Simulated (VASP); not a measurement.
## TePdSe: single point with PBE+D3(BJ)

TePdSe, a slab with vacuum:

```
Pd Se Te
1.0
     3.68401    0.00000    0.00000
    -1.84201    3.19045    0.00000
     0.00000    0.00000   23.62963
Pd Se Te
2 2 2
Direct
  0.00000 0.00000 0.26019
  0.16667 0.66667 0.53039
  0.33333 0.66667 0.32014
  0.83333 0.00000 0.59034
  0.33333 0.66667 0.19044
  0.83333 0.00000 0.46064
```

The cell was built by a generator and needn't be a form met in nature.

The cell isn't the ideal one: upper layer slid by (3/6, 2/6) of the cell.

| Item | Value |
| --- | --- |
| Program | VASP 6.6.1 |
| Task | single point |
| Functional | PBE |
| Dispersion | D3(BJ) |
| Potentials or basis | VASP PAW PBE potentials, release 64 (Pd, Se, Te) |
| Cutoff | 520 eV |
| k mesh | 9 × 9 × 1 |
| Occupations | gaussian, width 0.1 eV |
| Spin | no spin polarisation |

```yaml
Largest_force: 0.345 eV/Å
Band_gap_on_the_k_mesh: none (metal or under the smearing width)
Dispersion_energy_per_atom: -0.377 eV
```

Forces in eV/Å, atoms in the order of the input:
```
Pd  -0.046 -0.007  0.261
Pd   0.051  0.015 -0.192
Se   0.017 -0.002  0.345
Se  -0.007 -0.003  0.041
Te   0.016  0.001 -0.215
Te  -0.030 -0.004 -0.239
```

Levels at points of the mesh, in eV from the Fermi level:
```
           k point  band 20  band 21  band 22  band 23  band 24  band 25
(0.00, 0.00, 0.00)     0.66     0.73     0.73     1.43     1.45     1.53
```

Run time: 18 min on 1 thread of Intel(R) Xeon(R) Platinum 8488C (Sapphire Rapids), with other jobs on the host, peak memory 0.59 GiB.

The run has no spin-orbit coupling, so splittings on Te are missing.
